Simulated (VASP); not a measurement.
VASP runs on Dy (hcp) share one base input (PBE GGA, plane waves, VASP's PBE PAW potentials (set 64)) and change the settings named in each case.

KPOINTS:
```
Automatic mesh
0
Gamma
11 11 6
0 0 0
```

### INCAR
```
SYSTEM = Dy
PREC = Accurate
ENCUT = 400
EDIFF = 1E-6
NELM = 100
ALGO = Normal
LREAL = .FALSE.
LASPH = .TRUE.
ISMEAR = 1
SIGMA = 0.1
GGA = PE
LMAXMIX = 6
LWAVE = .FALSE.
LCHARG = .FALSE.
ISIF = 2
```

**POSCAR**
```
Dy
1
    1.7516610000    -3.0982320000     0.0000000000
    1.7516610000     3.0982320000     0.0000000000
    0.0000000000     0.0000000000     5.6922420000
Dy
2
Direct
  0.3333330000   0.6666670000   0.2500000000
  0.6870020000   0.3536680000   0.7500000000
```

POTCAR, in this order: Dy_3 (PBE.64 set). Program: vasp_std.

| change | E(σ→0) (eV/atom) | pressure (GPa) | electronic steps |
|---|---|---|---|
| base run | -4.5260 | 1.26 | 11 |
| EDIFF = 1E-2 | -4.5213 | -2.53 | 6 |
| EDIFF = 1E-3 | -4.5260 | 1.59 | 8 |
| EDIFF = 1E-4 | -4.5260 | 1.21 | 9 |
| EDIFF = 1E-5 | -4.5260 | 1.30 | 10 |
| EDIFF = 1E-8 | -4.5260 | 1.25 | 14 |

**Question.** Read from the table: which EDIFF is too loose to give even the sign of the pressure?

**Answer.** 
EDIFF = 1E-2. It stops after 6 steps, before the density has settled, and gives -2.53 GPa, where the tighter thresholds give 1.21 to 1.59 GPa. The negative pressure is an error of the early stop, not a property of Dy.

The 4f electrons are frozen in the core of the lanthanide potential, so the 4f levels and their magnetism are missing.

Left out are runs that ran out of time, are held back, or changed the cell or the kind of run, fixed moments of cells without a moment, rows past the twelfth, gaps on odd meshes, pressures of charged cells and columns that move by less than the noise.

The compound is Dy in the hcp structure. The cell was not relaxed at this level, it is distorted from the ideal structure.
